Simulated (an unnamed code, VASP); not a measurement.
## BeGeO2 (CuAu-ordered zincblende type (invented)): VASP beside the unnamed code

One calculation is typed for both programs; each brings its own data sets. How far apart do they land? The cell is generated by rule, not measured, and may not be a known phase. The cell is taken from a series of runs on this material, whose earlier steps may have relaxed, scaled, displaced or heated it; both programs get it as it stands.

Program: the unnamed code. Level of theory: plane waves, with VASP 6.6.1 beside it; PBE. Results are calculated unless marked as measured.

### 1. The starting structure

The structure is tetragonal, space group P-4m2 (No. 115). The conventional cell has a = 3.055 Å, b = 3.055 Å, c = 4.320 Å, α = 90.00°, β = 90.00°, γ = 90.00°. Nearest to Be lie 4 O at 1.87 Å. Nearest to Ge lie 4 O at 1.87 Å. Nearest to O lie 2 Be at 1.87 Å and 2 Ge at 1.87 Å. Farther neighbours and most contacts between anions are not listed.

### 2. The unnamed code: single point, PBE

The unnamed code runs on its default PAW (the set named soft_2) files.

With cell and atoms fixed, the geometry can't cause a difference; cores, projectors, grids and the points listed under the comparison can.

File input.yaml:

```yaml
crystal:
  lattice:
    - [3.05468, 0.0, 0.0]
    - [0.0, 3.05468, 0.0]
    - [0.0, 0.0, 4.31997]
  atoms:
    - { symbol: Be, position: [0.0, 0.0, 0.0] }
    - { symbol: Ge, position: [0.5, 0.5, 0.5] }
    - { symbol: O, position: [0.0, 0.5, 0.25] }
    - { symbol: O, position: [0.5, 0.0, 0.75] }
kpoints:
  mp_grid: { grid: [6, 6, 4] }
hamiltonian:
  xc: pbe
scf:
  occupations: { method: gaussian, width: 0.1 }
output:
  forces: true
  stress: true
  eigenvalues: true
```

Command:

```bash
dft run input.yaml --threads 2 --pin off --max-ram 5120MiB --backend cpu --events-out ev --progress --plain --runs-dir out
```

Numbers of over 12 decimals in the logs are rounded to 6 here.

Output:

```text
Engine: dft, aarch64-unknown-linux-gnu
Pseudopotentials: kind: paw
Pseudopotential: Be, paw, valence charge 2, recommended cutoff 420 eV (normal), Be.paw
Pseudopotential: Ge, paw, valence charge 14, recommended cutoff 420 eV (normal), Ge.paw
Pseudopotential: O, paw, valence charge 6, recommended cutoff 420 eV (normal), O.paw
Functional definition: PBE
  parameter kappa = 0.804
  parameter beta = 0.066725
  exchange = pbe_x(kappa = kappa, mu = beta*pi^2/3)
  correlation = pbe_c(beta = beta)
Crystal: 4 atoms, lattice volume = 40.310 Å³
Basis set: ecut = 420 eV, 799 PW (Γ), exchange–correlation on 48×48×60 points (8 copies of the dense FFT grid, shifted against one another)
Bands: 18, of which v1, the nominal top of the filled ones, is band 14 counted from 1 (13 counted from 0)
Symmetry: 8 space group operations
Space group: P-4m2 (ITA 115), of the structure as read, at distance tolerance 3.4e-5 Å
k-points: 30 of 144 (time reversal used)
Non-local potential: Be, projectors of the file, l = 0: 2, l = 1: 2, l = 2: 1
Non-local potential: Ge, projectors of the file, l = 0: 2, l = 1: 2, l = 2: 3, l = 3: 1
Non-local potential: O, projectors of the file, l = 0: 2, l = 1: 2, l = 2: 1
PAW form: soft (Blöchl's): semilocal exchange-correlation on the pseudo side does not see the compensation charge
PAW one-centre angular grid: Be, 110 points (default); XC on 64 Gauss nodes
PAW one-centre angular grid: Ge, 590 points (default); XC on 64 Gauss nodes
PAW one-centre angular grid: O, 110 points (default); XC on 64 Gauss nodes
Initial density: superposition of atomic densities (neutral atoms: chi_scale 0, normalization atom), corrected by the library's trained network
Initial wavefunctions: pseudopotential atomic-orbital guess
Functional: x = pbe(κ = 0.804, μ = 0.219515), c = pbe(β = 0.066725)
SCF iter   1: F=—  HF=-5520.692457 eV  |F-HF|=—  |Δ(HF+E_count)|=         —  Δρ=8.96e-3  dr2=3.29e-2  ethr=1.77e-3  ⟨swp⟩=5.1  Hψ=2740  notcnv=0
preconditioner: auto → Kerker (q_TF=auto, 2.568 Å⁻¹)  [metal: Δε(μ)=0.083 eV  Ē_g=20.127 eV  σ=0.100 eV  W_gap=0.43  n_scr=14 (ndim 8)  ℏωp=30.9 eV  f_vac=0.000  D(μ)=1.89/eV (n_scr^D=20)]
SCF iter   2: F=—  HF=-5520.685455 eV  |F-HF|=—  |Δ(HF+E_count)|=   7.00e-3  Δρ=3.65e-3  dr2=4.56e-3  ethr=1.17e-4  ⟨swp⟩=1.8  Hψ=928  notcnv=0
SCF iter   3: F=—  HF=-5520.685506 eV  |F-HF|=—  |Δ(HF+E_count)|=   5.14e-5  Δρ=1.90e-3  dr2=1.52e-3  ethr=1.63e-5  ⟨swp⟩=1.0  Hψ=537  notcnv=0  defer=1
SCF iter   4: F=—  HF=-5520.685584 eV  |F-HF|=—  |Δ(HF+E_count)|=   7.83e-5  Δρ=4.32e-4  dr2=8.60e-5  ethr=5.42e-6  ⟨swp⟩=2.9  Hψ=961  notcnv=0  defer=1
SCF iter   5: F=—  HF=-5520.685619 eV  |F-HF|=—  |Δ(HF+E_count)|=   3.43e-5  Δρ=1.81e-4  dr2=1.17e-5  ethr=3.07e-7  ⟨swp⟩=2.1  Hψ=948  notcnv=0  defer=1
SCF iter   6: F=—  HF=-5520.685618 eV  |F-HF|=—  |Δ(HF+E_count)|=   5.27e-7  Δρ=3.37e-5  dr2=6.13e-7  ethr=4.17e-8  ⟨swp⟩=2.0  Hψ=958  notcnv=0  defer=1
SCF iter   7: F=-5520.685618 eV  HF=-5520.685618 eV  |F-HF|=4.58e-9  |Δ(HF+E_count)|=   6.39e-9  Δρ=5.63e-6  dr2=9.73e-9  ethr=3.57e-10  ⟨swp⟩=5.5  Hψ=2415  notcnv=0
SCF 1 converged in 7 iterations: F = -5520.685618 eV  dr2 = 9.73e-9
  greatest PAW one-centre occupation: 0.999 electrons in one spin orbital (limit 2), on the Ge atom at site 1 (counted from 0), in its partial waves of l = 2
SCF converged after 7 iterations
Free energy (F): -5520.685618 eV
Harris-Foulkes:  -5520.685618 eV  (|F-HF|=4.58e-9)
Internal energy: -5520.675862 eV  (E = F + TS)
E sigma→0 (E₀):  -5520.680740 eV
Entropy (-TS):   -0.009756 eV (-2.439 meV/atom)
Fermi energy:    12.080417 eV
--- Per-component energies (eV) ---
  E_band       = -127.717310
  E_kinetic    = 488.903092
  E_local      = -3192.527529  (includes V_loc(G=0)·N_el)
  E_nonlocal   = 519.267016
  E_hartree    = 1358.324411
  E_xc         = -244.775192
  E_vxc        = -276.341466  (∫ρ·V_xc dr)
  E_paw        = -2394.428936  (= ΣΔE_a)
  E_vpaw       = -383.670232  (= ΣTr[D̂ρ^β])
  E_aug_tail   = 0.004957  (compensation charges beyond the density's cutoff)
  E_ewald      = -2055.443682
  E_smearing   = -0.009756  (= −TS)
  E_closure    = 0.000000  (closes the sum)
  Σ components = -5520.685618   (vs F -5520.685618, Δ=0.00e0)
--- Forces (eV/Å), atoms counted from 1 ---
  atom   1  Be    -0.00000000     0.00000000     0.00000000
  atom   2  Ge     0.00000000     0.00000000     0.00000000
  atom   3  O      0.00000000     0.00000000    -4.65632053
  atom   4  O     -0.00000000     0.00000000     4.65632053
  max |Σ_I F_I| component: 8.88e-16 eV/Å
--- Stress (GPa, compression-positive) ---
       29.827331       0.000000      -0.000000
        0.000000      29.827331       0.000000
       -0.000000       0.000000      25.366035
  P = ⅓ Tr σ = 28.3402 GPa (283.402 kbar)
--- Band table (eV; the first three rows and the last of 30) ---
  k-point 0: bands = [... 10 lower, 5.6314, 5.6444, 5.6444, 7.8042, 10.8116, 15.6713, 17.8220, 17.8220]
  k-point 1: bands = [... 10 lower, 4.4895, 5.3512, 5.3512, 9.1492, 11.1884, 15.4465, 17.6877, 18.1533]
  k-point 2: bands = [... 10 lower, 4.1642, 4.9270, 4.9270, 10.3970, 11.4098, 15.1356, 17.3834, 18.7549]
  k-point 29: bands = [... 10 lower, 3.0702, 3.1262, 3.3769, 13.4252, 13.4252, 13.9211, 17.2923, 17.2923]
```

It took 2.2 s on 2 threads of Arm Neoverse N1, shared host; peak memory 0.3 GiB.

Reading the cycles: dr2 is the Hartree energy of the density residual (eV), the measure of convergence; HF is the Harris–Foulkes estimate of the energy, which meets the free energy F at convergence.

The run ends at a pressure of 28.34 GPa, with forces up to 4.7 eV/Å.

### 3. VASP: single point, PBE

The same cell, functional, mesh and smearing now go to VASP, with its own data sets.

Lines of VASP's logs that name or quote its potential files are left out.

File INCAR:

```
ALGO = Normal
EDIFF = 1E-7
ENCUT = 520
GGA = PE
ISIF = 2
ISMEAR = 0
LASPH = T
LCHARG = F
LREAL = F
LWAVE = F
NBANDS = 22
NELM = 60
PREC = Accurate
SIGMA = 0.1
```

File POSCAR:

```
BeGeO2
1.0
    3.0546800000      0.0000000000      0.0000000000
    0.0000000000      3.0546800000      0.0000000000
    0.0000000000      0.0000000000      4.3199700000
Be Ge O
1 1 2
Direct
    0.0000000000      0.0000000000      0.0000000000
    0.5000000000      0.5000000000      0.5000000000
    0.0000000000      0.5000000000      0.2500000000
    0.5000000000      0.0000000000      0.7500000000
```

File KPOINTS:

```
k-points
0
Gamma
  6 6 4
```

Potentials, in the order of the species: Be, Ge_d and O (PBE family, release 64).

Command:

```bash
mpirun -np 1 vasp_std > vasp.out
```

Output:

```text
[banner, memory and clock lines left out]
POSCAR found type information on POSCAR BeGeO
 POSCAR found :  3 types and       4 ions
 LDA part: xc-table for (Slater+PW92), standard interpolation
 POSCAR, INCAR and KPOINTS ok, starting setup
 FFT: planning ... GRIDC
 FFT: planning ... GRID_SOFT
 FFT: planning ... GRID
 WAVECAR not read
 entering main loop
N       E                     dE             d eps       ncg     rms          rms(c)
DAV:   1     0.239175514012E+03    0.23918E+03   -0.14396E+04  1632   0.295E+03
DAV:   2     0.891647733141E+01   -0.23026E+03   -0.21581E+03  1470   0.690E+02
DAV:   3    -0.226581319749E+02   -0.31575E+02   -0.31024E+02  1522   0.143E+02
DAV:   4    -0.237585032193E+02   -0.11004E+01   -0.10986E+01  1550   0.302E+01
DAV:   5    -0.237750334764E+02   -0.16530E-01   -0.16527E-01  1534   0.408E+00    0.103E+01
DAV:   6    -0.213127273569E+02    0.24623E+01   -0.98920E+00  1732   0.553E+01    0.360E+00
DAV:   7    -0.212798237468E+02    0.32904E-01   -0.54059E-01  1386   0.612E+00    0.192E+00
DAV:   8    -0.212688829421E+02    0.10941E-01   -0.89960E-02  1778   0.349E+00    0.427E-01
DAV:   9    -0.212656454793E+02    0.32375E-02   -0.14236E-02  1988   0.171E+00    0.100E-01
DAV:  10    -0.212658205406E+02   -0.17506E-03   -0.12633E-03  1476   0.295E-01    0.290E-02
DAV:  11    -0.212658390415E+02   -0.18501E-04   -0.47910E-05  1558   0.729E-02    0.155E-02
DAV:  12    -0.212658460869E+02   -0.70455E-05   -0.10767E-05  1470   0.471E-02    0.230E-03
DAV:  13    -0.212658460330E+02    0.53924E-07   -0.80086E-07  1594   0.902E-03
   1 F= -.21265846E+02 E0= -.21260992E+02  d E =-.970811E-02
```

OUTCAR, selected parts (step 3):

```text
 ion  position               nearest neighbor table
   1  0.000  0.000  0.000-   3 1.87   4 1.87   3 1.87   4 1.87
   2  0.500  0.500  0.500-   3 1.87   4 1.87   4 1.87   3 1.87
   3  0.000  0.500  0.250-   1 1.87   2 1.87   1 1.87   2 1.87
   4  0.500  0.000  0.750-   1 1.87   2 1.87   2 1.87   1 1.87

----------------------------------------------------------------------------------------

  volume of cell :      40.3099

  direct lattice vectors                    reciprocal lattice vectors
     3.054680000  0.000000000  0.000000000     0.327366533  0.000000000  0.000000000
     0.000000000  3.054680000  0.000000000     0.000000000  0.327366533  0.000000000
     0.000000000  0.000000000  4.319970000     0.000000000  0.000000000  0.231483089

 Following reciprocal coordinates:
            Coordinates               Weight
  0.000000  0.000000  0.000000      1.000000
  0.166667  0.000000  0.000000      4.000000
  0.333333  0.000000  0.000000      4.000000
  0.500000  0.000000  0.000000      2.000000
  0.166667  0.166667  0.000000      4.000000
  0.333333  0.166667  0.000000      8.000000
  0.500000  0.166667  0.000000      4.000000
  0.333333  0.333333  0.000000      4.000000
  0.500000  0.333333  0.000000      4.000000
  0.500000  0.500000  0.000000      1.000000
  0.000000  0.000000  0.250000      2.000000
  0.166667  0.000000  0.250000      8.000000
  0.333333  0.000000  0.250000      8.000000
  0.500000  0.000000  0.250000      4.000000
  0.166667  0.166667  0.250000      8.000000
  0.333333  0.166667  0.250000     16.000000
  0.500000  0.166667  0.250000      8.000000
  0.333333  0.333333  0.250000      8.000000
  0.500000  0.333333  0.250000      8.000000
  0.500000  0.500000  0.250000      2.000000
  0.000000  0.000000  0.500000      1.000000
  0.166667  0.000000  0.500000      4.000000
  0.333333  0.000000  0.500000      4.000000
  0.500000  0.000000  0.500000      2.000000
[...]
17      13.5121      0.00000
     18      14.5540      0.00000
     19      14.6695      0.00000
     20      15.0717      0.00000
     21      16.1682      0.00000
     22      18.5434      0.00000

 k-point    16 :       0.3333    0.1667    0.2500
  band No.  band energies     occupation
      1     -18.2683      2.00000
      2     -18.1583      2.00000
      3     -18.0352      2.00000
      4     -17.9921      2.00000
      5     -17.9478      2.00000
      6     -14.1129      2.00000
      7     -13.2845      2.00000
      8      -3.1886      2.00000
      9      -1.3334      2.00000
     10      -0.1467      2.00000
     11       0.6722      2.00000
     12       1.3512      2.00000
     13       1.5026      2.00000
     14       7.9769      2.00000
     15      10.7022      0.00000
     16      10.8051      0.00000
     17      12.8783      0.00000
     18      14.1288      0.00000
     19      14.9818      0.00000
     20      15.4379      0.00000
     21      15.8978      0.00000
     22      19.2955      0.00000

 k-point    17 :       0.5000    0.1667    0.2500
  band No.  band energies     occupation
      1     -18.2514      2.00000
      2     -18.1934      2.00000
      3     -18.0302      2.00000
      4     -18.0002      2.00000
      5     -17.9376      2.00000
      6     -13.7245      2.00000
      7     -13.3856      2.00000
      8      -3.7083      2.00000
      9      -1.6062      2.00000
     10       0.0931      2.00000
     11       0.8822      2.00000
     12       0.9036      2.00000
     13       1.4267      2.00000
     14       8.4792      1.99773
     15      10.0386      0.00000
     16      11.1091      0.00000
     17      12.8799      0.00000
     18      13.8615      0.00000
     19      15.1505      0.00000
     20      15.4908      0.00000
     21      15.7543      0.00000
     22      19.2983      0.00000

 k-point    18 :       0.3333    0.3333    0.2500
  band No.  band energies     occupation
      1     -18.2472      2.00000
      2     -18.1930      2.00000
      3     -18.0226      2.00000
      4     -18.0111      2.00000
      5     -17.9384      2.00000
      6     -13.6922      2.00000
      7     -13.1974      2.00000
      8      -3.3239      2.00000
      9      -1.2841      2.00000
     10      -0.6607      2.00000
     11       0.2765      2.00000
     12       0.8775      2.00000
     13       1.0066      2.00000
     14       8.6552      1.42644
     15       9.6384      0.00000
     16      10.5673      0.00000
     17      13.5375      0.00000
     18      14.2830      0.00000
     19      15.1640      0.00000
     20      16.1575      0.00000
     21      16.2753      0.00000
     22      17.9463      0.00000

 [... further k-points ...]

------------------------ aborting loop because EDIFF is reached ----------------------------------------

  FORCE on cell =-STRESS in cart. coord.  units (eV):
  Direction    XX          YY          ZZ          XY          YZ          ZX
  --------------------------------------------------------------------------------------
  augment   136.86682   136.86682   137.54383     0.00000     0.00000    -0.00000
  -------------------------------------------------------------------------------------
  Total        7.5686953      7.5686953      6.4313359      0.0000000     -0.0000000      0.0000000
  in kB      300.8288143    300.8288143    255.6228074      0.0000000     -0.0000000      0.0000000
  external PRESSURE =     285.7601454 kB  Pullay stress =       0.0000000 kB

 VOLUME and BASIS-vectors are now :
 -----------------------------------------------------------------------------
  energy-cutoff  :      520.00
  volume of cell :       40.31
      direct lattice vectors                 reciprocal lattice vectors
     3.054680000  0.000000000  0.000000000     0.327366533  0.000000000  0.000000000
     0.000000000  3.054680000  0.000000000     0.000000000  0.327366533  0.000000000
     0.000000000  0.000000000  4.319970000     0.000000000  0.000000000  0.231483089

 POSITION                                       TOTAL-FORCE (eV/Angst)
 -----------------------------------------------------------------------------------
      0.00000      0.00000      0.00000         0.000000     -0.000000      0.000000
      1.52734      1.52734      2.15998        -0.000000      0.000000      0.000000
      0.00000      1.52734      1.07999         0.000000      0.000000     -4.665335
      1.52734      0.00000      3.23998         0.000000      0.000000      4.665335
 -----------------------------------------------------------------------------------
    total drift:                                0.000000      0.000000     -0.000000

  FREE ENERGIE OF THE ION-ELECTRON SYSTEM (eV)
  ---------------------------------------------------
  free  energy   TOTEN  =       -21.2658460330 eV

  energy  without entropy=      -21.2561379265  energy(sigma->0) =      -21.26099198

[... 6 further parts left out ...]
```

The run ends at a pressure of 28.58 GPa, with forces up to 4.7 eV/Å.

### 4. Comparison

Known differences besides the potentials themselves: the cutoff is 420 eV in the unnamed code and 520 eV in VASP. Total energies have different zeros and are not compared.

Compared:

```csv
quantity,unnamed code,VASP,difference
pressure (GPa),28.34,28.58,-0.24
```

Forces (eV/Å; atoms numbered as in POSCAR):

```csv
atom,"unnamed code x, y, z","VASP x, y, z"
Be1,"0.000, 0.000, 0.000","0.000, 0.000, 0.000"
Ge2,"0.000, 0.000, 0.000","0.000, 0.000, 0.000"
O3,"0.000, 0.000, -4.656","0.000, 0.000, -4.665"
O4,"0.000, 0.000, 4.656","0.000, 0.000, 4.665"
```

The forces differ by 3.7 meV/Å r.m.s., which is 0.2 % of the r.m.s. force of 1.905 eV/Å (both taken over all components).

### 5. Outcome

```json
{"r.m.s. force difference (single point, PBE)": "0.19 % of the r.m.s. force"}
```

The r.m.s. force difference is 0.19 % of the r.m.s. force (single point, PBE), within the 3 % picked in this series as the mark of a large difference. How closely two codes agree says nothing of how well the functional describes the real material.

[Lines on the potential files, build, host, timing and source positions are cut from VASP's logs without a mark.]

[Logs are printed without paths, hosts, clocks, repeated set-up lines and the standing remarks that a program may print on its own settings, such as how far it seeks lower states.]

[Hosts, paths, dates, database ids (printed as entryN), source tags and the programs' standing remarks are cut or masked in the printed files.]

[VASP runs that did not converge can be left out without a line of their own.]
